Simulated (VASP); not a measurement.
A run of VASP 6.6.1 is set up as follows.

Contents of INCAR:

```
  ALGO = Fast
  EDIFF = 1E-6
  ENCUT = 520
  GGA = RP
  ISIF = 2
  ISMEAR = -5
  LASPH = T
  LCHARG = F
  LREAL = F
  LWAVE = F
  NBANDS = 24
  NELM = 60
  PREC = Accurate
  SIGMA = 0.1
```

Contents of KPOINTS:

```
k-points
0
Gamma
  5 5 5
```

Contents of POSCAR:

```
CsYS2
1.0
    4.0915440000      0.0000000000      0.0000000000
   -2.0457720000      3.5433880000      0.0000000000
   -2.0457720000      1.1811290000      7.6975930000
Y Cs S
1 1 2
Direct
    0.5000000000      0.5000000000      0.5000000000
    0.0000000000      0.0000000000      0.0000000000
    0.2309000000      0.7691000000      0.6927000000
    0.7691000000      0.2309000000      0.3073000000
```

Potentials or basis: VASP PAW PBE potentials, release 64 (Y_sv, Cs_sv, S).

Run with:

```console
$ cat potpaw_PBE.64/Y_sv/POTCAR potpaw_PBE.64/Cs_sv/POTCAR potpaw_PBE.64/S/POTCAR > POTCAR
$ mpirun -np 1 vasp_std > vasp.out
```

Q: Predict the largest force.

A: 0.515 eV/Å.

Q: Predict the pressure.

A: 3.8 GPa.

Q: Estimate the band gap on the k mesh.

A: 2.30 eV, indirect (least direct gap 2.71 eV).

Forces on the atoms (eV/Å):
```
Y    0.000  0.000  0.000
Cs   0.000  0.000  0.000
S    0.000  0.000 -0.515
S    0.000  0.000  0.515
```

Caveat: the PAW data sets were made with another functional, which shifts forces and pressure a little; spin-orbit coupling is left out, which moves the levels of the heavy elements; an odd mesh through Γ misses points on the zone boundary, where band edges often lie. Expect the measured gap to be larger: semilocal functionals such as RPBE lack the derivative discontinuity.

The RPBE single point behind this (4 atoms in its input) took 94 s on one MPI rank of Intel Xeon Platinum 8488C (Sapphire Rapids). The host was shared with other jobs.
